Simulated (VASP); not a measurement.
A convergence study with VASP on Cr (bcc, AFM order): one setting is varied, all else stays as given below, so the limit is that of these other settings. The cell's lengths are 1 % over those of the tabulated start and one atom is moved, so it is off equilibrium.

```
CELL_PARAMETERS angstrom
      2.90880     0.00000     0.00000
      0.00000     2.90880     0.00000
      0.00000     0.00000     2.90880
ATOMIC_POSITIONS crystal
  Cr 0.00000 0.00000 0.00000
  Cr 0.52083 0.50000 0.50000
```
Starting moments (μB, in the order of the record's atoms Cr Cr): 1.5 -1.5.

Method: PBE GGA, VASP's PBE PAW potentials (set 64) (plane waves; VASP). The tightest run used: 1000 eV cut-off, 14×14×14 Γ-centred mesh, first-order Methfessel-Paxton smearing of 0.10 eV, potentials Cr_pv.

### Question
The settings run are ENCUT = 150; ENCUT = 200; ENCUT = 250; ENCUT = 300; ENCUT = 350; ENCUT = 400; ENCUT = 450; ENCUT = 500; ENCUT = 550; ENCUT = 600; ENCUT = 650; ENCUT = 700; ENCUT = 750; ENCUT = 800; ENCUT = 850; ENCUT = 1000. From which on does the stress (every component) stay within 0.2 GPa of the tightest run?

### Answer
From ENCUT = 500 on: it is off by 0.17 there and by no more than 0.2 in any finer run, while ENCUT = 450 is off by 0.84.
```csv
setting,E (eV/atom),pressure (GPa),largest force (eV/Å),plane waves,difference judged (GPa)
ENCUT = 150,0.9374,-1147.07,1.490,112,1140.29
ENCUT = 200,-8.4397,-219.57,0.091,174,212.76
ENCUT = 250,-9.4421,-34.80,0.297,251,28.00
ENCUT = 300,-9.5192,-7.90,0.308,304,1.09
ENCUT = 350,-9.5167,-7.59,0.306,378,0.78
ENCUT = 400,-9.5123,-8.31,0.308,468,1.50
ENCUT = 450,-9.5128,-7.66,0.310,554,0.84
ENCUT = 500,-9.5138,-6.98,0.310,640,0.17
ENCUT = 550,-9.5139,-6.81,0.310,739,0.01
ENCUT = 600,-9.5137,-6.89,0.310,840,0.07
ENCUT = 650,-9.5138,-6.95,0.310,952,0.14
ENCUT = 700,-9.5141,-6.93,0.311,1064,0.12
ENCUT = 750,-9.5143,-6.86,0.311,1189,0.05
ENCUT = 800,-9.5144,-6.81,0.311,1328,0.00
ENCUT = 850,-9.5144,-6.80,0.311,1412,0.02
ENCUT = 1000,-9.5142,-6.81,0.311,1800,0.00
```

Left out are rungs that failed or repeat a setting and relaxations that didn't move; long series are thinned to 24 rows.

The compound is Cr in the bcc, AFM order structure. The cell was not relaxed at this level, forces remain on its atoms. The spin order is the one that the start imposed; others were not tried in this run.
